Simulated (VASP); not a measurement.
Computed with PBE GGA, VASP's PBE PAW potentials (set 64) (plane waves; VASP 6.6.1).

Input for VASP

**KPOINTS**
```
Regular mesh
0
gamma
  5 5 8
```

### POSCAR
```
IrO2
4.50
  1.0000000000   0.0000000000   0.0000000000
  0.0000000000   1.0000000000   0.0000000000
  0.0000000000   0.0000000000   0.7000000000
Ir O
2 4
Cartesian
  0.0004100000  -0.0036670000   0.0054047000
  0.4820160000   0.5121390000   0.3507238000
  0.2930570000   0.3138870000   0.0108843000
  0.8144290000   0.2066040000   0.3370395000
  0.1985120000   0.7934880000   0.3561600000
  0.7115760000   0.6775500000  -0.0102130000
```

**INCAR**
```
! general
SYSTEM  = IrO2
PREC    = Accurate
ENCUT   = 400
LREAL   = .FALSE.
LASPH   = .TRUE.

! electronic loop
EDIFF   = 1E-6
NELM    = 100
ALGO    = Normal
LMAXMIX = 6

! smearing
ISMEAR  = -1
SIGMA   = 0.1

! functional
GGA     = PE

! ions
ISIF    = 2

! output
LWAVE   = .FALSE.
LCHARG  = .FALSE.
```

POTCAR, in this order: Ir O (PBE.64 set). Program: vasp_std.

What VASP printed:

File OSZICAR:
```
       N       E                     dE             d eps       ncg     rms          rms(c)
DAV:   1     0.400572646436E+03    0.40057E+03   -0.18795E+04  5098   0.135E+03
DAV:   2    -0.173013623257E+01   -0.40230E+03   -0.39407E+03  5279   0.434E+02
DAV:   3    -0.479202843789E+02   -0.46190E+02   -0.45123E+02  7178   0.142E+02
DAV:   4    -0.495393823168E+02   -0.16191E+01   -0.16068E+01  6307   0.268E+01
DAV:   5    -0.495843369015E+02   -0.44955E-01   -0.44898E-01  6709   0.447E+00    0.532E+01
DAV:   6    -0.424906568366E+02    0.70937E+01   -0.49676E+01  7639   0.624E+01    0.244E+01
DAV:   7    -0.419047333715E+02    0.58592E+00   -0.70214E+00  7835   0.306E+01    0.160E+01
DAV:   8    -0.420351616029E+02   -0.13043E+00   -0.45234E+00  8452   0.164E+01    0.754E+00
DAV:   9    -0.417334945166E+02    0.30167E+00   -0.21835E+00  8413   0.120E+01    0.968E-01
DAV:  10    -0.417299297804E+02    0.35647E-02   -0.61107E-02  7061   0.218E+00    0.373E-01
DAV:  11    -0.417294734144E+02    0.45637E-03   -0.36162E-03  6157   0.540E-01    0.233E-01
DAV:  12    -0.417291461974E+02    0.32722E-03   -0.22905E-03  7324   0.414E-01    0.979E-02
DAV:  13    -0.417291104425E+02    0.35755E-04   -0.34370E-04  7573   0.175E-01    0.552E-02
DAV:  14    -0.417291274184E+02   -0.16976E-04   -0.98231E-05  5920   0.758E-02    0.307E-02
DAV:  15    -0.417291256944E+02    0.17240E-05   -0.12506E-05  6057   0.337E-02    0.118E-02
DAV:  16    -0.417291257744E+02   -0.80047E-07   -0.49725E-06  4752   0.165E-02
   1 F= -.41729126E+02 E0= -.41677808E+02  d E =-.102636E+00
```

OUTCAR:
```
------------------------ aborting loop because EDIFF is reached ----------------------------------------
  FORCE on cell =-STRESS in cart. coord.  units (eV):
  Direction    XX          YY          ZZ          XY          YZ          ZX
  --------------------------------------------------------------------------------------
  Total        3.3922691      3.8150002      0.5338546     -1.5722527      1.8877787      0.1042866
  in kB       85.2050427     95.8229574     13.4090497    -39.4909292     47.4161284      2.6194102
  external PRESSURE =      64.8123500 kB  Pullay stress =       0.0000000 kB
  volume of cell :       63.79
      direct lattice vectors                 reciprocal lattice vectors
     4.500000000  0.000000000  0.000000000     0.222222222  0.000000000  0.000000000
     0.000000000  4.500000000  0.000000000     0.000000000  0.222222222  0.000000000
     0.000000000  0.000000000  3.150000000     0.000000000  0.000000000  0.317460317
  FREE ENERGIE OF THE ION-ELECTRON SYSTEM (eV)
  ---------------------------------------------------
  free  energy   TOTEN  =       -41.7291257744 eV

  energy  without entropy=      -41.6264892904  energy(sigma->0) =      -41.67780753
```
(Selected blocks of OUTCAR.)

At this cut-off the stress carries a Pulay error, which pulls relaxed volumes low.

The structure is a typed IrO2 crystal (P4_2/mnm). The cell was not relaxed at this level, atoms are displaced from their ideal sites.
